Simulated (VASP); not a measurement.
A convergence study with VASP on ZnS (space group no. 186 when undisturbed): a few settings are varied, all else stays as given below, so the limit is that of these other settings. One atom is moved off its site, so that forces are finite.

```yaml
crystal:
  lattice:
    - [1.90045, -3.29168, 0.00000]
    - [1.90045, 3.29168, 0.00000]
    - [0.00000, 0.00000, 6.22870]
  atoms:
    - { symbol: Zn, position: [0.66667, 0.33333, 0.50803] }
    - { symbol: Zn, position: [0.33333, 0.66667, 0.00000] }
    - { symbol: S, position: [0.66667, 0.33333, 0.87500] }
    - { symbol: S, position: [0.33333, 0.66667, 0.37500] }
```

Level of theory: PBEsol GGA, VASP's PBE PAW potentials (set 64) (plane waves; VASP 6.6.1). The last row used: 300 eV cut-off, 8×8×4 Γ-centred mesh, Fermi-Dirac smearing of 0.020 eV, potentials Zn S.

```csv
setting,E (eV/atom),pressure (GPa),irreducible k-points
EDIFF = 1E-01,-3.7859,-10.90,35
EDIFF = 1E-02,-3.7863,0.50,35
EDIFF = 1E-03,-3.7864,-0.67,35
EDIFF = 1E-04,-3.7864,-1.25,35
EDIFF = 1E-05,-3.7864,-1.12,35
EDIFF = 1E-06,-3.7864,-1.08,35
EDIFF = 1E-07,-3.7864,-1.07,35
EDIFF = 1E-08,-3.7864,-1.06,35
EDIFF = 1E-10,-3.7864,-1.06,35
EDIFF = 1E-12,-3.7864,-1.06,35
```

Left out are rungs that failed or repeat a setting and relaxations that didn't move; long series are thinned to 24 rows.

The structure is a typed ZnS crystal (space group no. 186). The cell was not relaxed at this level, it is distorted from the ideal structure.
